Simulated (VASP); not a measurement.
Consider the following.

```
CELL_PARAMETERS angstrom
      0.00000     2.16226     2.16226
      2.16226     0.00000     2.16226
      2.16226     2.16226     0.00000
ATOMIC_POSITIONS crystal
  Be 0.74907 0.76259 0.73930
  Be 0.25046 0.25340 0.25499
  C  0.00047 0.98401 0.00570
```

Computed with PBE GGA, VASP's PBE PAW potentials (set 64) (plane waves; VASP 6.6.1). Run with 400 eV cut-off, 11×11×11 Γ-centred mesh, Gaussian smearing of 0.050 eV, potentials Be C.

At this cut-off the stress carries a Pulay error, which pulls relaxed volumes low.

### Question
Give the stress tensor in GPa (positive for a compressed cell).

### Answer

```
 0.20  -0.46   1.07
-0.46   0.43  -0.14
 1.07  -0.14   0.24
```
The pressure is its mean diagonal, 0.29 GPa.

The structure comes from a computed database's Be2C entry; how it stands against other phases isn't given here. The cell was not relaxed at this level, atoms are displaced from their ideal sites.
